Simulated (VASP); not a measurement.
A cell of Li$_{2}$S (antifluorite) near equilibrium:

```
Li2S
1.0
    0.00000     2.85219     2.85219
    2.85219     0.00000     2.85219
    2.85219     2.85219     0.00000
Li S
2 1
Direct
  0.25000   0.25000   0.25000
  0.75000   0.75000   0.75000
  0.00000   0.00000   0.00000
```

These are PBE GGA, VASP's PBE PAW potentials (set 64) (plane waves; VASP) values and carry that method's errors.

| run | ΔE (meV/atom) | σxx | σyy | σzz | largest shear component, with its sign (GPa) | largest force (eV/Å) | gap (eV) |
|---|---|---|---|---|---|---|---|
| as it is | 0.0 | -0.09 | -0.09 | -0.09 | 0.00 | 0.000 | 3.39 |
| after one change | 2.5 | -0.04 | -0.01 | -0.04 | -0.28 | 0.202 | 3.33 |
Stress is in GPa, positive when the cell is compressed; gaps are those on the k-mesh, and 0.00 means metallic.

Q: Name the change that produced these shifts.
A. atom 3 (S) moved by 0.150 Å along y
B. atom 2 (Li) moved by -0.075 Å along y
C. biaxial strain of +2.0 % in the yz plane
D. uniaxial strain of +2.0 % along x

A: B, atom 2 (Li) moved by -0.075 Å along y

The compound is Li2S in the antifluorite structure.
